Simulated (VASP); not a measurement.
Calculation: optB88-vdW, VASP's PBE PAW potentials (set 64) (plane waves; VASP).

A VASP calculation is set up with these files.

**POSCAR**
```
Na2S
1
   -0.0000000000     3.2613232805     3.2613232805
    3.2613232805    -0.0000000000     3.2613232805
    3.2613232805     3.2613232805     0.0000000000
Na S
2 1
Direct
  0.2500000000   0.2500000000   0.2500000000
  0.7500000000   0.7500000000   0.7500000000
  0.0000000000   1.0000000000   0.0000000000
```

KPOINTS:
```
Automatic mesh
0
Gamma
5 5 5
0 0 0
```

**INCAR**
```
SYSTEM = Na2S
PREC = Accurate
ENCUT = 520
EDIFF = 1E-6
NELM = 100
ALGO = Normal
LREAL = .FALSE.
LASPH = .TRUE.
ISMEAR = 0
SIGMA = 0.05
GGA = BO
PARAM1 = 0.1833333333
PARAM2 = 0.22
LUSE_VDW = .TRUE.
AGGAC = 0.0
LWAVE = .FALSE.
LCHARG = .FALSE.
IBRION = 2
ISIF = 3
NSW = 60
EDIFFG = -0.02
```

POTCAR, in this order: Na_pv S (PBE.64 set). Program: vasp_std.

The run wrote:

OSZICAR:
```
       N       E                     dE             d eps       ncg     rms          rms(c)
DAV:   1     0.150970633880E+03    0.15097E+03   -0.10595E+04   280   0.149E+03
DAV:   2     0.791845470447E+01   -0.14305E+03   -0.14137E+03   292   0.378E+02
DAV:   3    -0.497955588709E+01   -0.12898E+02   -0.12247E+02   376   0.103E+02
DAV:   4    -0.523044874543E+01   -0.25089E+00   -0.25073E+00   334   0.153E+01
DAV:   5    -0.523491531059E+01   -0.44666E-02   -0.44662E-02   366   0.214E+00    0.360E+00
DAV:   6    -0.435665164436E+01    0.87826E+00   -0.20218E+00   302   0.678E+00    0.284E+00
DAV:   7    -0.430267845126E+01    0.53973E-01   -0.23868E-01   292   0.260E+00    0.199E+00
DAV:   8    -0.430663332329E+01   -0.39549E-02   -0.18021E-02   292   0.141E+00    0.614E-01
DAV:   9    -0.430645521002E+01    0.17811E-03   -0.32217E-04   364   0.162E-01    0.499E-01
DAV:  10    -0.430738577253E+01   -0.93056E-03   -0.43481E-03   280   0.493E-01    0.284E-01
DAV:  11    -0.430726411721E+01    0.12166E-03   -0.24121E-04   298   0.155E-01    0.126E-01
DAV:  12    -0.430725271660E+01    0.11401E-04   -0.59989E-05   306   0.793E-02    0.161E-02
DAV:  13    -0.430725213079E+01    0.58581E-06   -0.36114E-06   290   0.183E-02
   1 F= -.43072521E+01 E0= -.43072521E+01  d E =-.430725E+01
```

OUTCAR:
```
------------------------ aborting loop because EDIFF is reached ----------------------------------------
  FORCE on cell =-STRESS in cart. coord.  units (eV):
  Direction    XX          YY          ZZ          XY          YZ          ZX
  --------------------------------------------------------------------------------------
  Total       -0.0487732     -0.0487732     -0.0487732      0.0000000      0.0000000      0.0000000
  in kB       -1.1263677     -1.1263677     -1.1263677      0.0000000      0.0000000      0.0000000
  external PRESSURE =      -1.1263677 kB  Pullay stress =       0.0000000 kB
  volume of cell :       69.38
      direct lattice vectors                 reciprocal lattice vectors
     0.000000000  3.261323281  3.261323281    -0.153312002  0.153312002  0.153312002
     3.261323281  0.000000000  3.261323281     0.153312002 -0.153312002  0.153312002
     3.261323281  3.261323281  0.000000000     0.153312002  0.153312002 -0.153312002
 POSITION                                       TOTAL-FORCE (eV/Angst)
 -----------------------------------------------------------------------------------
      1.63066      1.63066      1.63066         0.000000      0.000000      0.000000
      4.89198      4.89198      4.89198        -0.000000     -0.000000     -0.000000
      0.00000      0.00000      0.00000         0.000000      0.000000      0.000000
 -----------------------------------------------------------------------------------
    total drift:                                0.000000      0.000000      0.000000
  FREE ENERGIE OF THE ION-ELECTRON SYSTEM (eV)
  ---------------------------------------------------
  free  energy   TOTEN  =        -4.3072521308 eV

  energy  without entropy=       -4.3072521308  energy(sigma->0) =       -4.30725213

 reached required accuracy - stopping structural energy minimisation
```
(Selected blocks of OUTCAR.)

The compound is Na2S in the antifluorite structure. It was relaxed first. The start is the result of an earlier pass.
